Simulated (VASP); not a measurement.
# PaNiC2 (Amm2) in VASP: single point with PBEsol

Aim: the single point of PaNiC2 with PBEsol.

All numbers are computed with VASP 6.6.1; they aren't measurements. Logs are shortened: lines on timing, memory, paths and dates and some standing lists are left out, and cuts for length are marked.

## Step 1: The cell of the first run

The structure is orthorhombic, space group Amm2 (No. 38). The conventional cell has a = 3.602 Å, b = 4.458 Å, c = 5.978 Å, α = 90.00°, β = 90.00°, γ = 90.00°. Within 3.8 Å of Pa (site symmetry mm2) lie 12 C at 2.62 to 3.67 Å and 6 Ni at 2.92 to 3.01 Å and 6 Pa at 3.60 to 3.73 Å. Within 2.5 Å of Ni (site symmetry mm2) lie 4 C at 1.91 to 1.95 Å. C (site symmetry m) has 1 C at 1.45 Å and 2 Ni at 1.91 to 1.95 Å within 2.0 Å.

## Step 2: Single point, PBEsol, collinear spin

Contents of INCAR:

```
PREC = Accurate
ENCUT = 520
EDIFF = 1E-6
ISMEAR = 0
SIGMA = 0.05
LREAL = F
LASPH = T
NELM = 150
ALGO = Normal
ISIF = 2
LWAVE = F
LCHARG = F
ISPIN = 2
MAGMOM = 0.05 0.05 0 0
LORBIT = 11
LMAXMIX = 6
GGA = PS
NBANDS = 28
```

Contents of KPOINTS:

```
regular mesh
0
Gamma
  8 8 8
```

Contents of POSCAR:

```
PaNiC2
1.0
    3.6018001249      0.0000000000      0.0000000000
    0.0000000000      2.2289307370      2.9891186495
    0.0000000000     -2.2289307370      2.9891186495
Pa Ni C
1 1 2
Direct
    0.0000000000     -0.0025445953     -0.0025445953
    0.5000000000      0.3998490758      0.3998490758
    0.5000000000      0.5400794762      0.8654160435
    0.5000000000      0.8654160435      0.5400794762
```

Potentials or basis: VASP PAW PBE potentials, release 64 (Pa, Ni, C).

Run with:

```
$ cat potpaw_PBE.64/Pa/POTCAR potpaw_PBE.64/Ni/POTCAR potpaw_PBE.64/C/POTCAR > POTCAR
$ mpirun -np 1 vasp_std > vasp.out
```

OUTCAR:

```text
PREC = Accurate
   ENCUT = 520
   EDIFF = 1E-6
   ISMEAR = 0
   LREAL = F
   LASPH = T
   NELM = 150
   ISIF = 2
   ISPIN = 2
   LORBIT = 11
   GGA = PS

 ion  position               nearest neighbor table
   1  0.000  0.997  0.997-   3 2.62   4 2.62   3 2.62   4 2.62   3 2.65   4 2.65   3 2.65   4 2.65
                             2 2.92   2 2.92   2 2.92   2 2.92   2 3.01   2 3.01
   2  0.500  0.400  0.400-   3 1.91   4 1.91   3 1.95   4 1.95   1 2.92   1 2.92   1 2.92   1 2.92
                             1 3.01   1 3.01
   3  0.500  0.540  0.865-   4 1.45   2 1.91   2 1.95   1 2.62   1 2.62   1 2.65   1 2.65
   4  0.500  0.865  0.540-   3 1.45   2 1.91   2 1.95   1 2.62   1 2.62   1 2.65   1 2.65

  LATTYP: Found a base centered orthorhombic cell.
 ALAT       =     4.4578614740
 B/A-ratio  =     1.3410549731
 C/A-ratio  =     0.8079659150

  Lattice vectors:

 A1 = (   0.0000000000,   2.2289307370,  -2.9891186495)
 A2 = (   0.0000000000,   2.2289307370,   2.9891186495)
 A3 = (   3.6018001249,   0.0000000000,   0.0000000000)

Analysis of symmetry for initial positions (statically):
=====================================================================
 Subroutine PRICEL returns:
 Original cell was already a primitive cell.

 Routine SETGRP: Setting up the symmetry group for a
 base centered orthorhombic supercell.

 Subroutine GETGRP returns: Found  4 space group operations
 (whereof  4 operations were pure point group operations)
 out of a pool of  8 trial point group operations.

The static configuration has the point symmetry C_2v.

Analysis of symmetry for dynamics (positions and initial velocities):
=====================================================================
 Subroutine PRICEL returns:
 Original cell was already a primitive cell.

 Routine SETGRP: Setting up the symmetry group for a
 base centered orthorhombic supercell.

 Subroutine GETGRP returns: Found  4 space group operations
 (whereof  4 operations were pure point group operations)
 out of a pool of  8 trial point group operations.

The dynamic configuration has the point symmetry C_2v.

Analysis of structural, dynamic, and magnetic symmetry:
=====================================================================
 Subroutine PRICEL returns:
 Original cell was already a primitive cell.

 Routine SETGRP: Setting up the symmetry group for a
 base centered orthorhombic supercell.

 Subroutine GETGRP returns: Found  4 space group operations
 (whereof  4 operations were pure point group operations)
 out of a pool of  8 trial point group operations.

The overall configuration has the point symmetry C_2v.

 Subroutine INISYM returns: Found  4 space group operations
 (whereof  4 operations are pure point group operations),
 and found     1 'primitive' translations

----------------------------------------------------------------------------------------

                                     Primitive cell

  volume of cell :      47.9943

  direct lattice vectors                    reciprocal lattice vectors
     3.601800125  0.000000000  0.000000000     0.277638949  0.000000000  0.000000000
     0.000000000  2.228930737  2.989118649     0.000000000  0.224322807  0.167273387
     0.000000000 -2.228930737  2.989118649     0.000000000 -0.224322807  0.167273387

  length of vectors
     3.601800125  3.728667662  3.728667662     0.277638949  0.279823351  0.279823351

  position of ions in fractional coordinates (direct lattice)
     0.000000000  0.997455405  0.997455405
     0.500000000  0.399849076  0.399849076
     0.500000000  0.540079476  0.865416043
     0.500000000  0.865416043  0.540079476

  ion indices of the primitive-cell ions
   primitive index   ion index
                 1           1
                 2           2
                 3           3
                 4           4

----------------------------------------------------------------------------------------

 KPOINTS: regular mesh

Automatic generation of k-mesh.
 Grid dimensions read from file:
 generate k-points for:    8    8    8
[... 24 lines left out ...]
  0.375000  0.000000  0.000000      2.000000
  0.500000  0.000000  0.000000      1.000000
  0.000000  0.125000  0.000000      4.000000
[... 16 lines left out ...]
  0.250000  0.500000  0.000000      4.000000
  0.375000  0.500000  0.000000      4.000000
 [... further k-points ...]
   k-points           NKPTS =    105   k-points in BZ     NKDIM =    105   number of bands    NBANDS=     28
   number of dos      NEDOS =    301   number of ions     NIONS =      4
   total plane-waves  NPLWV =  21952
   dimension x,y,z NGX =    28 NGY =   28 NGZ =   28
   dimension x,y,z NGXF=    56 NGYF=   56 NGZF=   56
   ions per type =               1   1   2
   NGX,Y,Z   is equivalent  to a cutoff of  12.92, 12.48, 12.48 a.u.
   NGXF,Y,Z  is equivalent  to a cutoff of  25.85, 24.97, 24.97 a.u.
 SYSTEM =  unknown system
   PREC   = accura    normal or accurate (medium, high low for compatibility)
   ISTART =      0    job   : 0-new  1-cont  2-samecut
   ICHARG =      2    charge: 1-file 2-atom 10-const
   ISPIN  =      2    spin polarized calculation?
   LNONCOLLINEAR =      F non collinear calculations
   LSORBIT =      F    spin-orbit coupling
   LASPH  =      T    aspherical Exc in radial PAW
   ENCUT  =  520.0 eV  38.22 Ry    6.18 a.u.   6.70  6.93  6.93*2*pi/ulx,y,z
   NELM   =    150;   NELMIN=  2; NELMDL= -5     # of ELM steps
   EDIFF  = 0.1E-05   stopping-criterion for ELM
   LREAL  =      F    real-space projection
   EDIFFG = 0.1E-04   stopping-criterion for IOM
   NSW    =      0    number of steps for IOM
   IBRION =     -1    ionic relax: 0-MD 1-quasi-New 2-CG
   NFREE  =      0    steps in history (QN), initial steepest desc. (CG)
   ISIF   =      2    stress and relaxation
   ISYM   =      2    0-nonsym 1-usesym 2-fastsym
   POTIM  = 0.5000    time-step for ionic-motion
   TEBEG  =    0.0;   TEEND  =   0.0 temperature during run
   PSTRESS=    0.0 pullay stress
   NELECT =      31.0000    total number of electrons
   NUPDOWN=      -1.0000    fix difference up-down
   EMIN   =  10.00;   EMAX   =-10.00  energy-range for DOS
   EFERMI =   0.00;   METHOD = LEGACY
   ISMEAR =     0;   SIGMA  =   0.05  broadening in eV -4-tet -1-fermi 0-gaus
   EFERMI_NEDOS =   21; number of points for ismear=-14 and -15
   IALGO  =     38    algorithm
   IMIX   =      4    mixing-type and parameters
     AMIX     =   0.40;   BMIX     =  1.00
     AMIX_MAG =   1.60;   BMIX_MAG =  1.00
  volume/ion in A,a.u.               =      12.00        80.97
  Fermi-wavevector in a.u.,A,eV,Ry     =   1.415139  2.674224 27.247259  2.002617
  Thomas-Fermi vector in A             =   2.536608
   LORBIT       =     11    0 simple, 1 ext, 2 COOP (PROOUT), +10 PAW based schemes
   GGA     = PS    functional components
   LHFCALC =     F    Hartree Fock is set to
   AEXX    =    0.0000 exact exchange contribution
   IVDW    =     0    specifies the selected vdW correction
   LEPSILON=     F    determine dielectric tensor
   LRPA    =     F    only Hartree local field effects (RPA)
 spin polarized calculation
 Gauss-broadening in eV      SIGMA  =   0.05
  energy-cutoff  :      520.00
  volume of cell :       47.99
 maximum number of plane-waves:      1316
 NGX is ok and might be reduce to    28
   NGX = 13   NGY = 13   NGZ = 13

 number of electron      31.0000002 magnetization      -0.0001126

 number of electron      31.0000002 magnetization       0.0000340

 Free energy of the ion-electron system (eV)
  ---------------------------------------------------
  ext. energy  EPLUGINS =         0.00000000
  ---------------------------------------------------
  free energy    TOTEN  =       -36.45233159 eV

  energy without entropy =      -36.44826055  energy(sigma->0) =      -36.45029607

 E-fermi :  11.3400     XC(G=0): -12.7167

 val. band max:       11.3337049294   @ k =   0.1250  -0.2500   0.1250
 cond. band min:      11.3408785204   @ k =   0.3750   0.2500   0.1250
 fundamental gap:      0.0071735910
 Fermi energy:        11.3399571651

 spin component 1

 k-point     1 :       0.0000    0.0000    0.0000
  band No.  band energies     occupation
      1     -30.8605      1.00000
      2      -7.1633      1.00000
      3      -7.1355      1.00000
      4      -7.0750      1.00000
      5      -4.2766      1.00000
      6       2.3877      1.00000
[... 709 lines left out ...]
     26      17.3878      0.00000
     27      18.3021      0.00000

 [... further k-points ...]

 spin component 2

 k-point     1 :       0.0000    0.0000    0.0000
  band No.  band energies     occupation
      1     -30.8605      1.00000
      2      -7.1633      1.00000
      3      -7.1355      1.00000
      4      -7.0750      1.00000
      5      -4.2766      1.00000
      6       2.3877      1.00000
[... 709 lines left out ...]
     26      17.3878      0.00000
     27      18.3021      0.00000

 [... further k-points ...]

 [bands above 27 left out]

------------------------ aborting loop because EDIFF is reached ----------------------------------------

  FORCE on cell =-STRESS in cart. coord.  units (eV):
  Direction    XX          YY          ZZ          XY          YZ          ZX
  --------------------------------------------------------------------------------------
  -------------------------------------------------------------------------------------
  Total       -0.0624628      0.1584453      0.1223516      0.0000000      0.0000000      0.0000000
  in kB       -2.0851764      5.2893302      4.0844263      0.0000000      0.0000000      0.0000000
  external PRESSURE =       2.4295267 kB  Pullay stress =       0.0000000 kB

 VOLUME and BASIS-vectors are now :
 -----------------------------------------------------------------------------
  energy-cutoff  :      520.00
  volume of cell :       47.99
      direct lattice vectors                 reciprocal lattice vectors
     3.601800125  0.000000000  0.000000000     0.277638949  0.000000000  0.000000000
     0.000000000  2.228930737  2.989118649     0.000000000  0.224322807  0.167273387
     0.000000000 -2.228930737  2.989118649     0.000000000 -0.224322807  0.167273387

 POSITION                                       TOTAL-FORCE (eV/Angst)
 -----------------------------------------------------------------------------------
      0.00000      0.00000      5.96303         0.000000      0.000000      0.018726
      1.80090      0.00000      2.39039         0.000000      0.000000     -0.040495
      1.80090     -0.72515      4.20119         0.000000     -0.089100      0.010884
      1.80090      0.72515      4.20119         0.000000      0.089100      0.010884
 -----------------------------------------------------------------------------------
    total drift:                                0.000000     -0.000000     -0.000153

  FREE ENERGIE OF THE ION-ELECTRON SYSTEM (eV)
  ---------------------------------------------------
  free  energy   TOTEN  =       -36.4523315863 eV

  energy  without entropy=      -36.4482605496  energy(sigma->0) =      -36.45029607

 total charge

# of ion       s       p       d       f       tot
--------------------------------------------------
    1        2.154   5.992   1.346   1.276  10.768
    2        0.565   0.803   8.456   0.000   9.823
    3        0.858   1.569   0.000   0.000   2.426
    4        0.858   1.569   0.000   0.000   2.426
--------------------------------------------------
tot          4.433   9.932   9.802   1.276  25.444

 magnetization (x)

# of ion       s       p       d       f       tot
--------------------------------------------------
    1        0.000   0.000   0.000  -0.000  -0.000
    2       -0.000  -0.000   0.000   0.000  -0.000
    3        0.000   0.000   0.000   0.000   0.000
    4        0.000   0.000   0.000   0.000   0.000
--------------------------------------------------
tot          0.000   0.000   0.000  -0.000  -0.000
```

Wall time 2.8 min (1 thread of Intel Xeon 6975P-C (Granite Rapids), shared host); peak memory 0.37 GiB.

Results:

- Free energy: -36.4523 eV
- Pressure: 0.2 GPa
- Largest force: 0.090 eV/Å
- Net moment: 0.00 μB per cell
- Valence electrons inside the program's atomic spheres: Pa 10.77; Ni 9.82; C 2.43

Forces in eV/Å, atoms in the order of the input:
```
Pa   0.000  0.000  0.019
Ni   0.000  0.000 -0.040
C    0.000 -0.089  0.011
C    0.000  0.089  0.011
```

Stress tensor (GPa, compression positive):
```
-0.21  0.00  0.00
 0.00  0.53  0.00
 0.00  0.00  0.41
```

Levels at points of the mesh, in eV from the Fermi level:
Spin up:
```tsv
k point	band 13	band 14	band 15	band 16	band 17	band 18
(0.00, 0.00, 0.00)	-2.61	-1.69	-0.73	-0.47	-0.40	0.56
(0.50, 0.00, 0.00)	-2.23	-1.63	-1.43	-0.53	-0.04	0.48
(0.00, 0.50, 0.00)	-2.56	-1.98	-0.42	-0.28	0.45	0.73
(0.50, 0.50, 0.00)	-1.96	-1.89	-1.05	0.19	0.29	0.70
(0.00, 0.50, 0.50)	-2.35	-1.37	0.50	0.52	0.58	0.70
(0.50, 0.50, 0.50)	-2.12	-2.08	-0.26	0.06	0.43	0.68
```
Spin down:
| k point | band 13 | band 14 | band 15 | band 16 | band 17 | band 18 |
| --- | --- | --- | --- | --- | --- | --- |
| (0.00, 0.00, 0.00) | -2.61 | -1.69 | -0.73 | -0.47 | -0.40 | 0.56 |
| (0.50, 0.00, 0.00) | -2.23 | -1.63 | -1.43 | -0.53 | -0.04 | 0.48 |
| (0.00, 0.50, 0.00) | -2.56 | -1.98 | -0.42 | -0.28 | 0.45 | 0.73 |
| (0.50, 0.50, 0.00) | -1.96 | -1.89 | -1.05 | 0.19 | 0.29 | 0.70 |
| (0.00, 0.50, 0.50) | -2.35 | -1.37 | 0.50 | 0.52 | 0.58 | 0.70 |
| (0.50, 0.50, 0.50) | -2.12 | -2.08 | -0.26 | 0.06 | 0.43 | 0.68 |

Caveat: the PAW data sets were made with another functional, which shifts forces and pressure a little; spin-orbit coupling is left out, which moves the levels of the heavy elements.
